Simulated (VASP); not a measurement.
Data:

```xyz
3
Lattice="1.6723 -2.8965 0.0000 1.6723 2.8965 0.0000 0.0000 0.0000 5.6073" Properties=species:S:1:pos:R:3 pbc="T T T"
Ti     0.0000     0.0000     0.0000
S      1.6723     0.9655     1.4800
S      1.6723    -0.9655     4.1773
```

Level of theory: PBEsol GGA, VASP's PBE PAW potentials (set 64) (plane waves; VASP). Run with 480 eV cut-off, 10×10×6 Γ-centred mesh, first-order Methfessel-Paxton smearing of 0.10 eV, potentials Ti_sv S.

Without a dispersion term in the relaxation, distances and binding between the weakly bound layers, chains or molecules are unreliable, and so is what depends on them.

Predict the energy per atom (σ→0), pressure, largest force, band gap (on the k-mesh) with the smallest direct gap where there is one.

- band gap (on the k-mesh): none (metal, semimetal or under 0.01 eV)
- energy per atom (σ→0): -679.4 kJ/mol of atoms
- pressure: -1.67 GPa
- largest force: 0.523 eV/Å

Only differences to runs with the same potentials and settings are physical.

The compound is TiS2 in the 1T layered structure. This cell was strained or had an atom moved on purpose.
